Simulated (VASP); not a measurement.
# BiSb (WC type) (P-6m2) in VASP: single point with PBE

Aim: the single point of BiSb (WC type) with PBE.

Program: VASP 6.6.1. These are calculated values, not measurements. Logs are shortened: lines on timing, memory, paths and dates and some standing lists are left out, and cuts for length are marked.

### Step 1. The cell of the first run

It takes space group P-6m2 (No. 187, hexagonal). The conventional cell has a = 2.928 Å, b = 2.928 Å, c = 4.696 Å, α = 90.00°, β = 90.00°, γ = 120.00°. Sb (site symmetry -6m2) has 6 Bi at 2.89 Å and 6 Sb at 2.93 Å within 3.8 Å. Bi (site symmetry -6m2) has 6 Sb at 2.89 Å and 6 Bi at 2.93 Å within 3.8 Å.

### Step 2. Single point, PBE

Input file INCAR:

```
SYSTEM = BiSb
ALGO = Normal ; EDIFF = 1E-6
ENCUT = 500 ; GGA = PE
GGA_COMPAT = .FALSE. ; ISIF = 2
ISMEAR = -1 ; LASPH = .TRUE.
LCHARG = .FALSE. ; LREAL = .FALSE.
LWAVE = .FALSE. ; NBANDS = 17
NELM = 120 ; PREC = Accurate
SIGMA = 0.08
```

Input file KPOINTS:

```
k-points
0
G
  13 13 12
  0 0 0
```

Input file POSCAR:

```
BiSb
1.0
    2.9283568926      0.0000000000      0.0000000000
   -1.4641784463      2.5360314604      0.0000000000
    0.0000000000      0.0000000000      4.6961325225
Sb Bi
1 1
Direct
    0.0000000000      0.0000000000      0.0000000000
    0.3333333333      0.6666666667      0.5000000000
```

Potentials or basis: VASP PAW PBE potentials, release 64 (Sb, Bi_d).

Command:

```bash
> cat potpaw_PBE.64/Sb/POTCAR potpaw_PBE.64/Bi_d/POTCAR > POTCAR
> mpirun -np 1 vasp_std > vasp.out
```

OUTCAR:

```text
SYSTEM = BiSb
   EDIFF = 1E-6
   ENCUT = 500
   GGA = PE
   ISIF = 2
   ISMEAR = -1
   LASPH = .TRUE.
   LREAL = .FALSE.
   NELM = 120
   PREC = Accurate

 ion  position               nearest neighbor table
   1  0.000  0.000  0.000-   2 2.89   2 2.89   2 2.89   2 2.89   2 2.89   2 2.89
   2  0.333  0.667  0.500-   1 2.89   1 2.89   1 2.89   1 2.89   1 2.89   1 2.89

  LATTYP: Found a hexagonal cell.
 ALAT       =     2.9283568926
 C/A-ratio  =     1.6036749258

  Lattice vectors:

 A1 = (   2.9283568926,   0.0000000000,   0.0000000000)
 A2 = (  -1.4641784463,   2.5360314604,   0.0000000000)
 A3 = (   0.0000000000,   0.0000000000,   4.6961325225)

Analysis of symmetry for initial positions (statically):
=====================================================================
 Subroutine PRICEL returns:
 Original cell was already a primitive cell.

 Routine SETGRP: Setting up the symmetry group for a
 hexagonal supercell.

 Subroutine GETGRP returns: Found 12 space group operations
 (whereof 12 operations were pure point group operations)
 out of a pool of 24 trial point group operations.

The static configuration has the point symmetry D_3h.

Analysis of symmetry for dynamics (positions and initial velocities):
=====================================================================
 Subroutine PRICEL returns:
 Original cell was already a primitive cell.

 Routine SETGRP: Setting up the symmetry group for a
 hexagonal supercell.

 Subroutine GETGRP returns: Found 12 space group operations
 (whereof 12 operations were pure point group operations)
 out of a pool of 24 trial point group operations.

The dynamic configuration has the point symmetry D_3h.

 Subroutine INISYM returns: Found 12 space group operations
 (whereof 12 operations are pure point group operations),
 and found     1 'primitive' translations

----------------------------------------------------------------------------------------

                                     Primitive cell

  volume of cell :      34.8754

  direct lattice vectors                    reciprocal lattice vectors
     2.928356893  0.000000000  0.000000000     0.341488431  0.197158437  0.000000000
    -1.464178446  2.536031460  0.000000000     0.000000000  0.394316875  0.000000000
     0.000000000  0.000000000  4.696132523     0.000000000  0.000000000  0.212941180

  length of vectors
     2.928356893  2.928356893  4.696132523     0.394316875  0.394316875  0.212941180

[... 79 lines left out ...]
   NELM   =    120;   NELMIN=  2; NELMDL= -5     # of ELM steps
   EDIFF  = 0.1E-05   stopping-criterion for ELM
   LREAL  =      F    real-space projection
   EDIFFG = 0.1E-04   stopping-criterion for IOM
   NSW    =      0    number of steps for IOM
   IBRION =     -1    ionic relax: 0-MD 1-quasi-New 2-CG
   NFREE  =      0    steps in history (QN), initial steepest desc. (CG)
   ISIF   =      2    stress and relaxation
   ISYM   =      2    0-nonsym 1-usesym 2-fastsym
   POTIM  = 0.5000    time-step for ionic-motion
   TEBEG  =    0.0;   TEEND  =   0.0 temperature during run
   PSTRESS=    0.0 pullay stress
   NELECT =      20.0000    total number of electrons
   NUPDOWN=      -1.0000    fix difference up-down
   EMIN   =  10.00;   EMAX   =-10.00  energy-range for DOS
   EFERMI =   0.00;   METHOD = LEGACY
   ISMEAR =    -1;   SIGMA  =   0.08  broadening in eV -4-tet -1-fermi 0-gaus
   EFERMI_NEDOS =   21; number of points for ismear=-14 and -15
   IALGO  =     38    algorithm
   IMIX   =      4    mixing-type and parameters
     AMIX     =   0.40;   BMIX     =  1.00
     AMIX_MAG =   1.60;   BMIX_MAG =  1.00
  volume/ion in A,a.u.               =      17.44       117.68
  Fermi-wavevector in a.u.,A,eV,Ry     =   1.360124  2.570262 25.169925  1.849937
  Thomas-Fermi vector in A             =   2.486813
   LORBIT       =      0    0 simple, 1 ext, 2 COOP (PROOUT), +10 PAW based schemes
   GGA     = PE    functional components
   LHFCALC =     F    Hartree Fock is set to
   AEXX    =    0.0000 exact exchange contribution
   IVDW    =     0    specifies the selected vdW correction
   LEPSILON=     F    determine dielectric tensor
   LRPA    =     F    only Hartree local field effects (RPA)
 non-spin polarized calculation
  energy-cutoff  :      500.00
  volume of cell :       34.88
 maximum number of plane-waves:       905
 NGX is ok and might be reduce to    24
   NGX = 11   NGY = 11   NGZ = 17

 number of electron      19.9999997 magnetization

 Free energy of the ion-electron system (eV)
  ---------------------------------------------------
  ext. energy  EPLUGINS =         0.00000000
  ---------------------------------------------------
  free energy    TOTEN  =        -2.96689781 eV

  energy without entropy =       -2.94541616  energy(sigma->0) =       -2.95615698

 E-fermi :  16.6256     XC(G=0): -12.8109

 val. band max:       16.5742465153   @ k =   0.4615   0.0000   0.0000
 cond. band min:      16.6420152469   @ k =   0.4615   0.0000   0.0833
 fundamental gap:      0.0677687316
 Fermi energy:        16.6256280487

 k-point     1 :       0.0000    0.0000    0.0000
  band No.  band energies     occupation
      1      -7.7446      2.00000
      2      -7.5665      2.00000
      3      -7.5665      2.00000
      4      -7.1264      2.00000
      5      -7.1264      2.00000
      6      -1.9668      2.00000
[... 457 lines left out ...]
      4      -7.2327      2.00000
      5      -7.1476      2.00000
      6      -1.2864      2.00000
[... 9 lines left out ...]
     16      26.7608      0.00000
     17      28.0718      0.00000

 [... further k-points ...]

------------------------ aborting loop because EDIFF is reached ----------------------------------------

  FORCE on cell =-STRESS in cart. coord.  units (eV):
  Direction    XX          YY          ZZ          XY          YZ          ZX
  --------------------------------------------------------------------------------------
  -------------------------------------------------------------------------------------
  Total       21.8754434     21.8754434     21.8084192      0.0000000      0.0000000      0.0000000
  in kB     1004.9592717   1004.9592718   1001.8801737      0.0000000      0.0000000      0.0000000
  external PRESSURE =    1003.9329057 kB  Pullay stress =       0.0000000 kB

 VOLUME and BASIS-vectors are now :
 -----------------------------------------------------------------------------
  energy-cutoff  :      500.00
  volume of cell :       34.88
      direct lattice vectors                 reciprocal lattice vectors
     2.928356893  0.000000000  0.000000000     0.341488431  0.197158437  0.000000000
    -1.464178446  2.536031460  0.000000000     0.000000000  0.394316875  0.000000000
     0.000000000  0.000000000  4.696132523     0.000000000  0.000000000  0.212941180

 POSITION                                       TOTAL-FORCE (eV/Angst)
 -----------------------------------------------------------------------------------
      0.00000      0.00000      0.00000        -0.000000      0.000000      0.000000
     -0.00000      1.69069      2.34807         0.000000      0.000000      0.000000
 -----------------------------------------------------------------------------------
    total drift:                                0.000000     -0.000000     -0.000000

  FREE ENERGIE OF THE ION-ELECTRON SYSTEM (eV)
  ---------------------------------------------------
  free  energy   TOTEN  =        -2.9668978081 eV

  energy  without entropy=       -2.9454161571  energy(sigma->0) =       -2.95615698
```

stdout:

```text
POSCAR found type information on POSCAR SbBi
 POSCAR found :  2 types and       2 ions
 scaLAPACK will be used
 LDA part: xc-table for (Slater+PW92), standard interpolation
 POSCAR, INCAR and KPOINTS ok, starting setup
 FFT: planning ... GRIDC
 FFT: planning ... GRID_SOFT
 FFT: planning ... GRID
 WAVECAR not read
 entering main loop
```

It took 70 s on 1 thread of Intel Xeon 8481C, shared host; peak memory 0.22 GiB.

Results:

| Quantity | Value |
| --- | --- |
| Free energy | -2.9669 eV |
| Pressure | 100.4 GPa |
| Band gap on the k mesh | zero (bands 10 and 11 overlap by 11.73 eV) |

Stress tensor (GPa, compression positive):
```
100.50   0.00   0.00
  0.00 100.50   0.00
  0.00   0.00 100.19
```

Levels at points of the mesh, in eV from the Fermi level:
| k point | band 8 | band 9 | band 10 | band 11 | band 12 | band 13 |
| --- | --- | --- | --- | --- | --- | --- |
| (0.00, 0.00, 0.00) | -9.54 | 5.68 | 5.68 | 7.65 | 8.43 | 8.43 |
| (0.00, 0.00, 0.50) | -0.55 | -0.50 | 6.72 | 6.72 | 7.63 | 7.63 |

Caveat: the cell stands under pressure; spin-orbit coupling is left out, which moves the levels of the heavy elements.

The gap in the log of VASP goes by the Fermi energy; the results here count the filled bands.